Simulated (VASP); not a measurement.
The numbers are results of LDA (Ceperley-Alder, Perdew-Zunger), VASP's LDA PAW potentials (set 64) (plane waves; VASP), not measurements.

The input files of a VASP run:

File POSCAR:
```
BaZrO3
1.0
  4.1598023441   0.0000000000   0.0000000000
  0.0000000000   4.1598023441   0.0000000000
  0.0000000000   0.0000000000   4.1598023441
Ba Zr O
1 1 3
direct
  0.0000000000   0.0000000000   0.0000000000
  0.5000000000   0.5000000000   0.5000000000
  0.5000000000   0.0000000000   0.5000000000
  0.0000000000   0.5000000000   0.5000000000
  0.5000000000   0.5000000000   0.0000000000
```

KPOINTS:
```
Automatic mesh
0
Gamma
5 5 5
0 0 0
```

### INCAR
```
ALGO=Normal
EDIFF=1E-6
EDIFFG=-0.02
ENCUT=520
IBRION=2
ISIF=3
ISMEAR=0
LASPH=.TRUE.
LCHARG=.FALSE.
LMAXMIX=4
LREAL=.FALSE.
LWAVE=.FALSE.
NELM=100
NSW=60
PREC=Accurate
SIGMA=0.05
SYSTEM=BaZrO3
```

POTCAR, in this order: Ba_sv Zr_sv O (LDA.64 set). Program: vasp_std.

Output

OUTCAR:
```
 ion  position               nearest neighbor table
   1  0.000  0.000  0.000-   3 2.94   4 2.94   5 2.94   3 2.94   4 2.94   4 2.94   5 2.94   4 2.94
                             3 2.94   5 2.94   3 2.94   5 2.94   2 3.60   2 3.60   2 3.60   2 3.60
   2  0.500  0.500  0.500-   3 2.08   4 2.08   5 2.08   5 2.08   3 2.08   4 2.08   1 3.60   1 3.60
                             1 3.60   1 3.60   1 3.60   1 3.60   1 3.60   1 3.60
   3  0.500  0.000  0.500-   2 2.08   2 2.08   1 2.94   1 2.94   1 2.94   1 2.94
   4  0.000  0.500  0.500-   2 2.08   2 2.08   1 2.94   1 2.94   1 2.94   1 2.94
   5  0.500  0.500  0.000-   2 2.08   2 2.08   1 2.94   1 2.94   1 2.94   1 2.94
  LATTYP: Found a simple cubic cell.
 ALAT       =     4.1598023441
 Subroutine PRICEL returns:
 Original cell was already a primitive cell.
 Subroutine GETGRP returns: Found 48 space group operations
The static configuration has the point symmetry O_h .
The dynamic configuration has the point symmetry O_h .
 Subroutine INISYM returns: Found 48 space group operations
 Subroutine IBZKPT returns following result:
 Found     10 irreducible k-points:

 Following reciprocal coordinates:
            Coordinates               Weight
  0.000000  0.000000  0.000000      1.000000
  0.200000  0.000000  0.000000      6.000000
  0.400000  0.000000  0.000000      6.000000
  0.200000  0.200000  0.000000     12.000000
  0.400000  0.200000  0.000000     24.000000
  0.400000  0.400000  0.000000     12.000000
  0.200000  0.200000  0.200000      8.000000
  0.400000  0.200000  0.200000     24.000000
  0.400000  0.400000  0.200000     24.000000
  0.400000  0.400000  0.400000      8.000000
   k-points           NKPTS =     10   k-points in BZ     NKDIM =     10   number of bands    NBANDS=     24
   number of dos      NEDOS =    301   number of ions     NIONS =      5
   total plane-waves  NPLWV =  32768
   dimension x,y,z NGX =    32 NGY =   32 NGZ =   32
   dimension x,y,z NGXF=    64 NGYF=   64 NGZF=   64
   ions per type =               1   1   3
   PREC   = accura    normal or accurate (medium, high low for compatibility)
   ISTART =      0    job   : 0-new  1-cont  2-samecut
   ICHARG =      2    charge: 1-file 2-atom 10-const
   ISPIN  =      1    spin polarized calculation?
   LNONCOLLINEAR =      F non collinear calculations
   LSORBIT =      F    spin-orbit coupling
   INIWAV =      1    electr: 0-lowe 1-rand  2-diag
   ENCUT  =  520.0 eV  38.22 Ry    6.18 a.u.   7.73  7.73  7.73*2*pi/ulx,y,z
   NELM   =    100;   NELMIN=  2; NELMDL= -5     # of ELM steps
   EDIFF  = 0.1E-05   stopping-criterion for ELM
   LREAL  =      F    real-space projection
   NLSPLINE    = F    spline interpolate recip. space projectors
   LMAXMIX     =    4 max onsite mixed and CHGCAR
   VOSKOWN=      0    Vosko Wilk Nusair interpolation
   EDIFFG = -.2E-01   stopping-criterion for IOM
   NSW    =     60    number of steps for IOM
   NBLOCK =      1;   KBLOCK =     60    inner block; outer block
   IBRION =      2    ionic relax: 0-MD 1-quasi-New 2-CG
   NFREE  =      1    steps in history (QN), initial steepest desc. (CG)
   ISIF   =      3    stress and relaxation
   ISYM   =      2    0-nonsym 1-usesym 2-fastsym
   TEIN   =    0.0    initial temperature
   TEBEG  =    0.0;   TEEND  =   0.0 temperature during run
   SMASS  =  -3.00    Nose mass-parameter (am)
   PSTRESS=    0.0 pullay stress
   NELECT =      40.0000    total number of electrons
   EFERMI =   0.00;   METHOD = LEGACY
   ISMEAR =     0;   SIGMA  =   0.05  broadening in eV -4-tet -1-fermi 0-gaus
   IALGO  =     38    algorithm
   LDIAG  =      T    sub-space diagonalisation (order eigenvalues)
   IMIX   =      4    mixing-type and parameters
     AMIX     =   0.40;   BMIX     =  1.00
     AMIX_MAG =   1.60;   BMIX_MAG =  1.00
     AMIN     =   0.10
   GGA     = CA    functional components
   VOSKOWN =     0    Vosko Wilk Nusair interpolation
   LHFCALC =     F    Hartree Fock is set to
   LHFONE  =     F    Hartree Fock one center treatment
...
```

OSZICAR:
```
       N       E                     dE             d eps       ncg     rms          rms(c)
DAV:   1     0.327121731551E+03    0.32712E+03   -0.22665E+04   480   0.165E+03
DAV:   2    -0.331398856297E+02   -0.36026E+03   -0.35527E+03   632   0.395E+02
DAV:   3    -0.525232172050E+02   -0.19383E+02   -0.19369E+02   768   0.916E+01
DAV:   4    -0.530657890793E+02   -0.54257E+00   -0.54249E+00   656   0.118E+01
DAV:   5    -0.530744532547E+02   -0.86642E-02   -0.86640E-02   688   0.124E+00    0.321E+01
DAV:   6    -0.459025576777E+02    0.71719E+01   -0.45660E+01   576   0.440E+01    0.148E+01
DAV:   7    -0.458013511966E+02    0.10121E+00   -0.36008E+00   680   0.109E+01    0.849E+00
DAV:   8    -0.457444630695E+02    0.56888E-01   -0.33769E-01   672   0.442E+00    0.718E-01
DAV:   9    -0.457402915998E+02    0.41715E-02   -0.55753E-02   656   0.133E+00    0.452E-01
DAV:  10    -0.457402092471E+02    0.82353E-04   -0.13395E-02   664   0.100E+00    0.223E-01
DAV:  11    -0.457399029020E+02    0.30635E-03   -0.22098E-03   632   0.409E-01    0.322E-02
DAV:  12    -0.457398972236E+02    0.56784E-05   -0.97100E-05   696   0.731E-02    0.192E-02
DAV:  13    -0.457398977331E+02   -0.50946E-06   -0.31832E-06   560   0.144E-02
   1 F= -.45739898E+02 E0= -.45739898E+02  d E =-.457399E+02
```

OUTCAR:
```
------------------------ aborting loop because EDIFF is reached ----------------------------------------
  FORCE on cell =-STRESS in cart. coord.  units (eV):
  Direction    XX          YY          ZZ          XY          YZ          ZX
  --------------------------------------------------------------------------------------
  Total       -0.0310433     -0.0310433     -0.0310433     -0.0000000      0.0000000      0.0000000
  in kB       -0.6909717     -0.6909717     -0.6909717     -0.0000000      0.0000000      0.0000000
  external PRESSURE =      -0.6909717 kB  Pullay stress =       0.0000000 kB
  volume of cell :       71.98
      direct lattice vectors                 reciprocal lattice vectors
     4.159802344  0.000000000  0.000000000     0.240396037  0.000000000  0.000000000
     0.000000000  4.159802344  0.000000000     0.000000000  0.240396037  0.000000000
     0.000000000  0.000000000  4.159802344     0.000000000  0.000000000  0.240396037
 POSITION                                       TOTAL-FORCE (eV/Angst)
 -----------------------------------------------------------------------------------
      0.00000      0.00000      0.00000         0.000000      0.000000      0.000000
      2.07990      2.07990      2.07990         0.000000      0.000000      0.000000
      2.07990      0.00000      2.07990         0.000000      0.000000      0.000000
      0.00000      2.07990      2.07990         0.000000      0.000000      0.000000
      2.07990      2.07990      0.00000         0.000000      0.000000      0.000000
 -----------------------------------------------------------------------------------
    total drift:                                0.000000     -0.000000     -0.000000
  FREE ENERGIE OF THE ION-ELECTRON SYSTEM (eV)
  ---------------------------------------------------
  free  energy   TOTEN  =       -45.7398977331 eV

  energy  without entropy=      -45.7398977331  energy(sigma->0) =      -45.73989773

 reached required accuracy - stopping structural energy minimisation
```
(Selected blocks of OUTCAR.)

### OUTCAR
```
 val. band max:        3.5262254596   @ k =   0.4000   0.4000   0.4000

 cond. band min:       6.7504690093   @ k =   0.0000   0.0000   0.0000


 Fermi energy:         3.8855386944

 k-point     1 :       0.0000    0.0000    0.0000
  band No.  band energies     occupation
      1     -42.8871      2.00000
      2     -21.4316      2.00000
      3     -21.2579      2.00000
      4     -21.2579      2.00000
      5     -21.2579      2.00000
      6     -12.4590      2.00000
      7     -12.1745      2.00000
      8     -12.1745      2.00000
      9      -6.6078      2.00000
     10      -6.6078      2.00000
     11      -6.6078      2.00000
     12       2.2211      2.00000
     13       2.2211      2.00000
     14       2.2211      2.00000
     15       2.5987      2.00000
     16       2.5987      2.00000
     17       2.5987      2.00000
     18       3.4461      2.00000
     19       3.4461      2.00000
     20       3.4461      2.00000
     21       6.7505      0.00000
     22       6.7505      0.00000
     23       6.7505      0.00000
     24       8.1775      0.00000

 k-point     2 :       0.2000    0.0000    0.0000
  band No.  band energies     occupation
      1     -42.8857      2.00000
      2     -21.5407      2.00000
      3     -21.2551      2.00000
      4     -21.2551      2.00000
      5     -21.2213      2.00000
      6     -12.4981      2.00000
      7     -12.1649      2.00000
      8     -11.8689      2.00000
      9      -6.5814      2.00000
     10      -6.5814      2.00000
     11      -6.5187      2.00000
     12       1.5521      2.00000
     13       2.0638      2.00000
     14       2.0638      2.00000
     15       2.2516      2.00000
     16       2.2516      2.00000
     17       2.3045      2.00000
     18       2.5675      2.00000
     19       3.3356      2.00000
     20       3.3356      2.00000
     21       6.8944      0.00000
     22       7.6380      0.00000
     23       7.6380      0.00000
     24       8.8114      0.00000
...
```

Unless said otherwise, spin-orbit coupling is left out, though it shifts the bands of the heavy elements here.

The compound is BaZrO3 in the cubic perovskite structure. It was relaxed first. The start is the result of an earlier pass. The band edges printed are those on the 5×5×5 mesh, which leaves out R (0.5, 0.5, 0.5), where the valence band has its true maximum.
